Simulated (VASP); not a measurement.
Method: PBEsol GGA, VASP's PBE PAW potentials (set 64) (plane waves; VASP).

A VASP calculation is set up with these files.

### POSCAR
```
SnS2
3.6503220
  0.4999999649  -0.8660254186   0.0000000000
  0.4999999649   0.8660254186   0.0000000000
  0.0000000000   0.0000000000   1.6566403312
Sn S
1 2
Cartesian
  0.0000000000   0.0000000000   0.0000000000
  0.4999999649   0.2886757169   0.4036998354
  0.4999999649  -0.2886757169   1.2529404958
```

INCAR:
```
! general
SYSTEM  = SnS2
PREC    = Accurate
ENCUT   = 520   ! plane-wave cut-off (eV)
LREAL   = .False.   ! projection in real space or not
LASPH   = .True.   ! aspherical one-centre terms
ICHARG  = 11

! electronic loop
EDIFF   = 1E-7
NELM    = 100   ! most electronic steps
ALGO    = Normal   ! blocked Davidson
LMAXMIX = 4   ! l cut-off of mixed one-centre charges

! smearing
ISMEAR  = 0   ! Gaussian
SIGMA   = 0.05

! functional
GGA     = PS   ! PBEsol

! output
LWAVE   = .False.
LCHARG  = .False.
LORBIT  = 11   ! lm-projected
```

### KPOINTS
```
k-points along high-symmetry lines
10
Line-mode
Reciprocal
  0.000000   0.000000   0.000000 ! GAMMA
  0.500000  -0.000000   0.000000 ! M

  0.500000  -0.000000   0.000000 ! M
  0.333333   0.333333   0.000000 ! K

  0.333333   0.333333   0.000000 ! K
  0.000000   0.000000   0.000000 ! GAMMA

  0.000000   0.000000   0.000000 ! GAMMA
  0.000000   0.000000   0.500000 ! A

  0.000000   0.000000   0.500000 ! A
  0.500000  -0.000000   0.500000 ! L

  0.500000  -0.000000   0.500000 ! L
  0.333333   0.333333   0.500000 ! H

  0.333333   0.333333   0.500000 ! H
  0.000000   0.000000   0.500000 ! A

  0.500000  -0.000000   0.500000 ! L
  0.500000  -0.000000   0.000000 ! M

  0.333333   0.333333   0.500000 ! H
  0.333333   0.333333   0.000000 ! K
```

POTCAR, in this order: Sn_d S (PBE.64 set). Program: vasp_std. Read from the step before: CHGCAR.

Output

**OSZICAR**
```
       N       E                     dE             d eps       ncg     rms          rms(c)
DAV:   1     0.198897603239E+03    0.19890E+03   -0.12895E+04  3071   0.181E+03
DAV:   2     0.907623906068E+01   -0.18982E+03   -0.18661E+03  3355   0.410E+02
DAV:   3    -0.125340068822E+02   -0.21610E+02   -0.20814E+02  3900   0.125E+02
DAV:   4    -0.132565140967E+02   -0.72251E+00   -0.72128E+00  3783   0.236E+01
DAV:   5    -0.132764047172E+02   -0.19891E-01   -0.19885E-01  4728   0.398E+00
DAV:   6    -0.132766595236E+02   -0.25481E-03   -0.25480E-03  4106   0.375E-01
DAV:   7    -0.132766665613E+02   -0.70377E-05   -0.70377E-05  4820   0.603E-02
DAV:   8    -0.132766666215E+02   -0.60235E-07   -0.60261E-07  4166   0.556E-03
   1 F= -.13276667E+02 E0= -.13276667E+02  d E =-.995466E-17
```

### OUTCAR
```
 val. band max:        4.2061054155   @ k =   0.1111   0.1111   0.0000

 cond. band min:       5.6428693294   @ k =   0.5000   0.0000   0.3333



 k-point     1 :       0.0000    0.0000    0.0000
  band No.  band energies     occupation
      1     -16.5300      2.00000
      2     -16.5300      2.00000
      3     -16.4867      2.00000
      4     -16.4584      2.00000
      5     -16.4584      2.00000
      6      -9.4624      2.00000
      7      -7.4487      2.00000
      8      -1.2869      2.00000
      9       3.6772      2.00000
     10       3.6772      2.00000
     11       3.9903      2.00000
     12       3.9903      2.00000
     13       4.1636      2.00000
     14       6.1803      0.00000
     15       7.8603      0.00000
     16       9.6512      0.00000
     17       9.6512      0.00000

 k-point     2 :       0.0556    0.0000    0.0000
  band No.  band energies     occupation
      1     -16.5319      2.00000
      2     -16.5280      2.00000
      3     -16.4852      2.00000
      4     -16.4598      2.00000
      5     -16.4583      2.00000
      6      -9.4274      2.00000
      7      -7.4234      2.00000
      8      -1.2778      2.00000
      9       3.3097      2.00000
     10       3.5284      2.00000
     11       3.8631      2.00000
     12       4.0697      2.00000
     13       4.1718      2.00000
     14       6.4161      0.00000
     15       8.0673      0.00000
     16       9.5324      0.00000
     17       9.7236      0.00000

 k-point     3 :       0.1111    0.0000    0.0000
  band No.  band energies     occupation
      1     -16.5378      2.00000
      2     -16.5226      2.00000
      3     -16.4810      2.00000
      4     -16.4634      2.00000
      5     -16.4578      2.00000
      6      -9.3231      2.00000
      7      -7.3503      2.00000
      8      -1.2582      2.00000
      9       2.5922      2.00000
     10       3.2476      2.00000
     11       3.4582      2.00000
     12       4.1564      2.00000
...
```

The density is held fixed in this step, so its total energy and stress have no physical meaning. Without a dispersion term in the relaxation, distances and binding between the weakly bound layers, chains or molecules are unreliable, and so is what depends on them. Unless said otherwise, spin-orbit coupling is left out, though it shifts the bands of the heavy elements here.

The compound is SnS2 in the 1T layered structure. It was relaxed first.
